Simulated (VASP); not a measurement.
OSZICAR of a VASP run on AuZn (CsCl type):

### OSZICAR
```
       N       E                     dE             d eps       ncg     rms          rms(c)
DAV:   1     0.120535357814E+03    0.12054E+03   -0.11712E+04  2632   0.199E+03
DAV:   2    -0.138416970746E+01   -0.12192E+03   -0.11804E+03  2618   0.334E+02
DAV:   3    -0.501379669860E+01   -0.36296E+01   -0.36195E+01  3101   0.666E+01
DAV:   4    -0.503511820972E+01   -0.21322E-01   -0.21319E-01  2989   0.443E+00
DAV:   5    -0.503534634349E+01   -0.22813E-03   -0.22813E-03  3080   0.467E-01    0.109E+01
DAV:   6    -0.458922807444E+01    0.44612E+00   -0.13966E+00  2604   0.142E+01    0.663E+00
DAV:   7    -0.455610987664E+01    0.33118E-01   -0.49965E-02  3232   0.490E+00    0.322E+00
DAV:   8    -0.454781395983E+01    0.82959E-02   -0.87885E-03  2884   0.113E+00    0.150E-01
DAV:   9    -0.454780708266E+01    0.68772E-05   -0.22604E-04  3151   0.353E-01    0.636E-02
DAV:  10    -0.454781980644E+01   -0.12724E-04   -0.29262E-05  2969   0.645E-02    0.227E-02
DAV:  11    -0.454782076246E+01   -0.95602E-06   -0.14933E-06  1814   0.157E-02
   1 F= -.96941521E+00 E0= -.96923712E+00  d E =-.969415E+00
```

Q: Which electronic solver shows in the log?

A: It is blocked Davidson (ALGO = Normal, or the opening steps of other solvers). The INCAR had ALGO = Normal.

Q: Can the final energy be trusted as converged?

A: The calculation finished and met its thresholds. It stopped with EDIFF = 1E-6, NELM = 100, NSW = 40 and EDIFFG = -0.02 after 1 ionic step (PBE GGA, plane waves, VASP's PBE PAW potentials (set 64)).

The compound is AuZn in the CsCl type structure. This run relaxes it under an external pressure of 20 GPa (PSTRESS = 200), so F and E0 in the last line include the pressure-volume term and are enthalpies. The electronic energy is the -4.548 eV of the last DAV line. The electron count is odd and the run is not spin-polarised, which forces a metal.
